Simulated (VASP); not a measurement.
Level of theory: PBE GGA, VASP's PBE PAW potentials (set 64) (plane waves; VASP).

The input files of a VASP run:

**INCAR**
```
# general
SYSTEM  = Ge
PREC    = Accurate
ENCUT   = 480
LREAL   = .FALSE.
LASPH   = .TRUE.

# electronic loop
EDIFF   = 1E-7
NELM    = 100
ALGO    = Normal
LMAXMIX = 4

# smearing
ISMEAR  = 1
SIGMA   = 0.1

# functional
GGA     = PE

# ions
ISIF    = 2

# output
LWAVE   = .FALSE.
LCHARG  = .FALSE.
```

**POSCAR**
```
Ge
1
    0.0000000000     2.8743122363     2.8743122363
    2.8743122363     0.0000000000     2.8743122363
    2.8743122363     2.8743122363     0.0000000000
Ge
2
Direct
  0.0000000000   0.0000000000   0.0000000000
  0.2456511336   0.2456511336   0.2543488664
```

File KPOINTS:
```
Automatic mesh
0
Gamma
10 10 10
0 0 0
```

POTCAR, in this order: Ge_d (PBE.64 set). Program: vasp_std.

The resulting files:

File OUTCAR:
```
 ion  position               nearest neighbor table
   1  0.000  0.000  0.000-   2 2.47   2 2.47   2 2.50   2 2.50
   2  0.246  0.246  0.254-   1 2.47   1 2.47   1 2.50   1 2.50
  LATTYP: Found a face centered cubic cell.
 ALAT       =     5.7486244726
 Subroutine PRICEL returns:
 Original cell was already a primitive cell.
 Subroutine GETGRP returns: Found  8 space group operations
The static configuration has the point symmetry C_2v.
 The point group associated with its full space group is D_2h.
The dynamic configuration has the point symmetry C_2v.
 Subroutine INISYM returns: Found  8 space group operations
 Subroutine IBZKPT returns following result:
 Found    171 irreducible k-points:

 Following reciprocal coordinates:
            Coordinates               Weight
  0.000000  0.000000  0.000000      1.000000
  0.100000  0.000000  0.000000      4.000000
  0.000000  0.000000  0.100000      4.000000
  0.200000  0.000000  0.000000      4.000000
  0.000000  0.000000  0.200000      4.000000
  0.300000  0.000000  0.000000      4.000000
  0.000000  0.000000  0.300000      4.000000
  0.400000  0.000000  0.000000      4.000000
...
```

File OSZICAR:
```
       N       E                     dE             d eps       ncg     rms          rms(c)
DAV:   1     0.156685628748E+03    0.15669E+03   -0.14868E+04  6288   0.398E+03
DAV:   2     0.107605334777E+02   -0.14593E+03   -0.14339E+03  6166   0.507E+02
DAV:   3    -0.849556540433E+01   -0.19256E+02   -0.19132E+02  6670   0.143E+02
DAV:   4    -0.909250157291E+01   -0.59694E+00   -0.59550E+00  7108   0.290E+01
DAV:   5    -0.910281996303E+01   -0.10318E-01   -0.10317E-01  7040   0.394E+00    0.301E+00
DAV:   6    -0.905580612687E+01    0.47014E-01   -0.20746E-02  6734   0.170E+00    0.180E+00
DAV:   7    -0.902780268756E+01    0.28003E-01   -0.51256E-02  6394   0.234E+00    0.155E-01
DAV:   8    -0.902952240403E+01   -0.17197E-02   -0.69039E-03  7240   0.132E+00    0.553E-02
DAV:   9    -0.902952523341E+01   -0.28294E-05   -0.27316E-04  7964   0.329E-01    0.197E-02
DAV:  10    -0.902956289921E+01   -0.37666E-04   -0.11957E-04  6594   0.157E-01    0.545E-03
DAV:  11    -0.902956440224E+01   -0.15030E-05   -0.11291E-05  7842   0.638E-02    0.217E-03
DAV:  12    -0.902956468325E+01   -0.28101E-06   -0.78503E-07  6558   0.122E-02    0.240E-04
DAV:  13    -0.902956462899E+01    0.54259E-07   -0.28231E-08  4130   0.240E-03
   1 F= -.90295646E+01 E0= -.90296214E+01  d E =0.170250E-03
```

### OUTCAR
```
------------------------ aborting loop because EDIFF is reached ----------------------------------------
  FORCE on cell =-STRESS in cart. coord.  units (eV):
  Direction    XX          YY          ZZ          XY          YZ          ZX
  --------------------------------------------------------------------------------------
  Total        0.0740928      0.0740928      0.0638546      0.1899753      0.0000000      0.0000000
  in kB        2.4995096      2.4995096      2.1541262      6.4087884      0.0000000      0.0000000
  external PRESSURE =       2.3843818 kB  Pullay stress =       0.0000000 kB
  volume of cell :       47.49
      direct lattice vectors                 reciprocal lattice vectors
     0.000000000  2.874312236  2.874312236    -0.173954657  0.173954657  0.173954657
     2.874312236  0.000000000  2.874312236     0.173954657 -0.173954657  0.173954657
     2.874312236  2.874312236  0.000000000     0.173954657  0.173954657 -0.173954657
 POSITION                                       TOTAL-FORCE (eV/Angst)
 -----------------------------------------------------------------------------------
      0.00000      0.00000      0.00000         0.000000      0.000000     -0.254649
      1.43716      1.43716      1.41216         0.000000      0.000000      0.254649
 -----------------------------------------------------------------------------------
    total drift:                                0.000002      0.000002     -0.000154
  FREE ENERGIE OF THE ION-ELECTRON SYSTEM (eV)
  ---------------------------------------------------
  free  energy   TOTEN  =        -9.0295646290 eV

  energy  without entropy=       -9.0297348789  energy(sigma->0) =       -9.02962138
```
(Selected blocks of OUTCAR.)

### OUTCAR
```
 val. band max:        4.4250750048   @ k =   0.0000   0.0000   0.0000

 cond. band min:       4.5399016594   @ k =   0.0000   0.0000   0.0000


 Fermi energy:         4.5178753567

 k-point     1 :       0.0000    0.0000    0.0000
  band No.  band energies     occupation
      1     -20.2211      2.00000
      2     -20.2168      2.00000
      3     -20.2118      2.00000
      4     -20.1839      2.00000
      5     -20.1838      2.00000
      6     -20.0008      2.00000
      7     -19.9974      2.00000
      8     -19.9948      2.00000
      9     -19.9884      2.00000
     10     -19.9881      2.00000
     11      -7.8791      2.00000
     12       4.1433      2.00000
     13       4.4251      2.03190
     14       4.5399      0.63704
     15       4.6515     -0.06763
     16       6.9833      0.00000
     17       7.0689      0.00000
     18       7.1586      0.00000

 k-point     2 :       0.1000    0.0000    0.0000
  band No.  band energies     occupation
      1     -20.2255      2.00000
      2     -20.2204      2.00000
      3     -20.2109      2.00000
      4     -20.1778      2.00000
      5     -20.1773      2.00000
      6     -20.0063      2.00000
      7     -20.0040      2.00000
      8     -20.0018      2.00000
      9     -19.9817      2.00000
     10     -19.9798      2.00000
     11      -7.7633      2.00000
     12       2.6093      2.00000
     13       4.2233      2.00025
     14       4.3635      2.05130
     15       5.3307     -0.00000
     16       7.3157      0.00000
     17       7.4379      0.00000
     18       7.5715      0.00000

 k-point     3 :       0.0000    0.0000    0.1000
  band No.  band energies     occupation
      1     -20.2244      2.00000
      2     -20.2177      2.00000
      3     -20.2175      2.00000
      4     -20.1766      2.00000
      5     -20.1762      2.00000
      6     -20.0086      2.00000
      7     -20.0063      2.00000
      8     -19.9972      2.00000
      9     -19.9813      2.00000
...
```

The compound is Ge in the diamond structure. This cell was strained or had an atom moved on purpose.
